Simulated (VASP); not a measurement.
VASP ran on this input.

### POSCAR
```
Ba(MgP)2
1
    4.3742800000     0.0000000000     0.0000000000
   -2.1871400000     3.7882380000     0.0000000000
    0.0000000000     0.0000000000     7.6266900000
Ba Mg P
1 2 2
Direct
  0.0000000000   0.0000000000   0.0000000000
  0.6666670000   0.3333330000   0.3781400000
  0.3333330000   0.6666670000   0.6218600000
  0.6666670000   0.3333330000   0.7212500000
  0.3333330000   0.6666670000   0.2787500000
```

File KPOINTS:
```
Automatic mesh
0
Gamma
5 5 3
0 0 0
```

**INCAR**
```
SYSTEM = Ba(MgP)2
PREC = Accurate
ENCUT = 400
EDIFF = 1E-6
NELM = 100
ALGO = Normal
LREAL = .FALSE.
LASPH = .TRUE.
ISMEAR = 0
SIGMA = 0.05
GGA = PE
LMAXMIX = 4
LWAVE = .FALSE.
LCHARG = .FALSE.
ISIF = 2
IBRION = 0
NSW = 3
TEBEG = 300
```

POTCAR, in this order: Ba_sv Mg P (PBE.64 set). Program: vasp_std.

What VASP printed:

Q: Read input and log: which fault does this run have?
A) ALGO = VeryFast starts from random orbitals with almost no delay (NELMDL = -1)
B) LDAUL, LDAUU and LDAUJ hold more entries than there are species
C) molecular dynamics (IBRION = 0) was asked for without POTIM
D) POTCAR lists the elements in another order than POSCAR

A: C, molecular dynamics (IBRION = 0) was asked for without POTIM. VASP stops with an error: Fatal error! IBRION=0, but no entry for POTIM on file INCAR. MUST be specified! ----> I REFUSE TO CONTINUE WITH THIS SICK JOB ... BYE!!! <----

To mend it, set POTIM to the time step in fs (1 to 2 fs suits most solids). The plain static run on this cell (PBE GGA, plane waves, VASP's PBE PAW potentials (set 64)) converges, and its OSZICAR ends with
```
   1 F= -.20401158E+02 E0= -.20401158E+02  d E =-.162345E-16
```

The structure comes from a computed database's BaMg2P2 entry (P-3m1); how it stands against other phases isn't given here. The cell was not relaxed at this level.
